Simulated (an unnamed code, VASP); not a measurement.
## TiRu35: VASP beside the unnamed code

Wanted: the spread between two codes on one cell, functional and k mesh. The structure shown is the end of the VASP relaxation below.

Main program and level: unnamed code; plane waves, with VASP 6.6.1 beside it; single point at PBEsol.

## 1. Starting point

The cell holds 36 atoms: 1 Ti and 35 Ru. Cell: a = 8.058 Å, b = 8.058 Å, c = 8.466 Å, α = 90.0°, β = 90.0°, γ = 120.0°. It derives from Ru. Nearest the centre at fractional (0.000, 0.000, 0.000): Ti1 at 0.00 Å, Ru23 at 2.64 Å, Ru35 at 2.64 Å, Ru19 at 2.64 Å, Ru36 at 2.64 Å, Ru24 at 2.64 Å, Ru20 at 2.64 Å, Ru5 at 2.70 Å.

## 2. VASP: relaxation, PBEsol

This run makes the geometry at which the two programs are then compared.

Lines of VASP's logs that name or quote its potential files are left out.

Contents of INCAR:

```
SYSTEM = TiRu35
PREC = Normal
ENCUT = 300
EDIFF = 1E-05
NELM = 120
ISMEAR = 1
SIGMA = 0.2
LREAL = Auto
ALGO = Fast
GGA = PS
ISPIN = 2
MAGMOM = 0.6 0 0 0 0 0 0 0 0 0 0 0 0 0 0 0 0 0 0 0 0 0 0.6 0.6 0 0 0 0 0 0 0 0 0 0 0 0.6
LASPH = .TRUE.
LMAXMIX = 4
LORBIT = 11
LWAVE = .FALSE.
LCHARG = .TRUE.
KPAR = 4
NCORE = 2
IBRION = 2
NSW = 50
ISIF = 2
EDIFFG = -0.03
POTIM = 0.4
MAXMIX = 40
ISYM = 2
```

Contents of POSCAR:

```
TiRu35
1.0
    8.0578742850      0.0000000000      0.0000000000
   -4.0289371425      6.9783238314      0.0000000000
    0.0000000000      0.0000000000      8.4663850382
Ti Ru
1 35
Direct
    0.0000000000      0.0000000000      0.0000000000
    0.0000000000      0.0000000000      0.5000000000
    0.0000000000      0.3333333300      0.0000000000
    0.0000000000      0.3333333300      0.5000000000
    0.0000000000      0.6666666700      0.0000000000
    0.0000000000      0.6666666700      0.5000000000
    0.3333333300      0.0000000000      0.0000000000
    0.3333333300      0.0000000000      0.5000000000
    0.3333333300      0.3333333300      0.0000000000
    0.3333333300      0.3333333300      0.5000000000
    0.3333333300      0.6666666700      0.0000000000
    0.3333333300      0.6666666700      0.5000000000
    0.6666666700      0.0000000000      0.0000000000
    0.6666666700      0.0000000000      0.5000000000
    0.6666666700      0.3333333300      0.0000000000
    0.6666666700      0.3333333300      0.5000000000
    0.6666666700      0.6666666700      0.0000000000
    0.6666666700      0.6666666700      0.5000000000
    0.1111111100      0.2222222200      0.2500000000
    0.1111111100      0.2222222200      0.7500000000
    0.1111111100      0.5555555600      0.2500000000
    0.1111111100      0.5555555600      0.7500000000
    0.1111111100      0.8888888900      0.2500000000
    0.1111111100      0.8888888900      0.7500000000
    0.4444444400      0.2222222200      0.2500000000
    0.4444444400      0.2222222200      0.7500000000
    0.4444444400      0.5555555600      0.2500000000
    0.4444444400      0.5555555600      0.7500000000
    0.4444444400      0.8888888900      0.2500000000
    0.4444444400      0.8888888900      0.7500000000
    0.7777777800      0.2222222200      0.2500000000
    0.7777777800      0.2222222200      0.7500000000
    0.7777777800      0.5555555600      0.2500000000
    0.7777777800      0.5555555600      0.7500000000
    0.7777777800      0.8888888900      0.2500000000
    0.7777777800      0.8888888900      0.7500000000
```

Contents of KPOINTS:

```
Automatic mesh
0
Gamma
5 5 4
0 0 0
```

The projector-augmented-wave data sets are Ti and Ru (PBE family, release 64).

The run is started by

```sh
$ mpirun -np 8 vasp_std
```

Numbers of over 12 decimals in the logs are rounded to 6 here.

Output:

```text
[banner, memory and clock lines left out]
running    8 mpi-ranks, on    1 nodes
[...]
|                                                                             |
|               ----> ADVICE to this user running VASP <----                  |
|                                                                             |
|     You enforced a specific xc type in the INCAR file but a different       |
|     [... a line on the potential file left out ...]
|     I HOPE YOU KNOW WHAT YOU ARE DOING!                                     |
|                                                                             |

 LDA part: xc-table for (Slater+PW92), standard interpolation
 POSCAR, INCAR and KPOINTS ok, starting setup
[...]
entering main loop
       N       E                     dE             d eps       ncg     rms          rms(c)
DAV:   1     0.128331022352E+04    0.12833E+04   -0.92149E+04 35668   0.102E+03
DAV:   2    -0.247319787979E+03   -0.15306E+04   -0.14462E+04 35114   0.275E+02
DAV:   3    -0.386169190408E+03   -0.13885E+03   -0.13051E+03 53103   0.684E+01
DAV:   4    -0.394633302930E+03   -0.84641E+01   -0.81814E+01 46752   0.174E+01
[...]
RMM:  18    -0.366333825997E+03   -0.14284E-04   -0.31803E-04 42512   0.271E-02    0.476E-02
RMM:  19    -0.366333840033E+03   -0.14035E-04   -0.59759E-05 28907   0.139E-02    0.325E-02
RMM:  20    -0.366333837900E+03    0.21321E-05   -0.22488E-05 22726   0.869E-03
   1 F= -.36633384E+03 E0= -.36633590E+03  d E =-.366334E+03  mag=     0.0000
[... from here on, the cycles between the ionic steps are left out ...]
   2 F= -.36637598E+03 E0= -.36637981E+03  d E =-.421377E-01  mag=    -0.0001
   3 F= -.36637643E+03 E0= -.36638046E+03  d E =-.425965E-01  mag=    -0.0000
   4 F= -.36637643E+03 E0= -.36638051E+03  d E =-.425963E-01  mag=    -0.0000
   5 F= -.36637756E+03 E0= -.36638180E+03  d E =-.112598E-02  mag=     0.0000
   6 F= -.36637756E+03 E0= -.36638181E+03  d E =-.112718E-02  mag=     0.0000
   7 F= -.36637781E+03 E0= -.36638208E+03  d E =-.245683E-03  mag=    -0.0002
 trial-energy change:   -0.000246  1 .order   -0.000237   -0.000660    0.000186
 step:   0.8044(harm=  0.8044)  dis= 0.00109  next Energy=  -366.377819 (dE=-0.258E-03)
 reached required accuracy - stopping structural energy minimisation
```

Parts of OUTCAR (step 2):

```text
  Total       -0.4114074     -0.4089821      5.8803089      0.0020132      0.0001273      0.0000040
  in kB       -1.3845639     -1.3764019     19.7897861      0.0067753      0.0004284      0.0000136
  external PRESSURE =       5.6762734 kB  Pullay stress =       0.0000000 kB

 POSITION                                       TOTAL-FORCE (eV/Angst)
 -----------------------------------------------------------------------------------
     -0.00000      0.00001      0.00001        -0.000015     -0.000116     -0.000020
      0.00000      0.00000      4.23319         0.000000      0.000004     -0.000045
      6.70286      2.33886      8.46638        -0.001407      0.004681      0.000077
      6.70351      2.32923      4.23319         0.001948     -0.010507     -0.000046
      5.37694      4.63542      8.46638         0.003356     -0.003597      0.000015
      5.36893      4.64079      4.23319        -0.008131      0.006915      0.000004
      2.70301      0.00405      8.46638         0.004840     -0.001090     -0.000016
      2.69436      0.00830      4.23319        -0.010087      0.003586      0.000034
      1.35502      2.33886      8.46638         0.001395      0.004724      0.000045
      1.35436      2.32923      4.23319        -0.001923     -0.010469     -0.000025
     -0.00000      4.65222      0.00000        -0.000006     -0.000013     -0.000036
      0.00000      4.65221      4.23319         0.000021     -0.000020      0.000056
      5.35486      0.00404      8.46638        -0.004758     -0.001080     -0.000019
      5.36352      0.00830      4.23319         0.010087      0.003572      0.000043
[...]
-----------------------------------------------------------------------------------
    total drift:                                0.000043     -0.000109     -0.000062

  FREE ENERGIE OF THE ION-ELECTRON SYSTEM (eV)
  ---------------------------------------------------
  free  energy   TOTEN  =      -366.3778070380 eV

  energy  without entropy=     -366.3906187330  energy(sigma->0) =     -366.38207760

 reached required accuracy - stopping structural energy minimisation

 magnetization (x)
# of ion       s       p       d       tot
------------------------------------------
    1       -0.000  -0.000  -0.000  -0.000
    2       -0.000  -0.000  -0.000  -0.000
    3       -0.000  -0.000  -0.000  -0.000
    4       -0.000  -0.000  -0.000  -0.000
    5       -0.000  -0.000  -0.000  -0.000
    6       -0.000  -0.000  -0.000  -0.000
    7       -0.000  -0.000  -0.000  -0.000
    8       -0.000  -0.000  -0.000  -0.000
    9       -0.000  -0.000  -0.000  -0.000
   10        0.000  -0.000   0.000   0.000
   11        0.000   0.000   0.000   0.000
   12        0.000  -0.000   0.000   0.000
   13       -0.000  -0.000  -0.000  -0.000
[...]
--------------------------------------------------
tot         -0.000  -0.000  -0.000  -0.000

[... 1 further part left out ...]
```

The PAW data sets were made with PBE, which is usual practice but a small mismatch for other functionals. The data set Ti keeps the semicore shell frozen, which is cheaper and a little less accurate.

(Continued in part 2 of 2.)

[Lines on the potential files, build, host, timing and source positions are cut from VASP's logs without a mark.]

[Logs are printed without paths, hosts, clocks, repeated set-up lines and the standing remarks that a program may print on its own settings, such as how far it seeks lower states.]

[Hosts, paths, dates, database ids (printed as entryN), source tags and the programs' standing remarks are cut or masked in the printed files.]
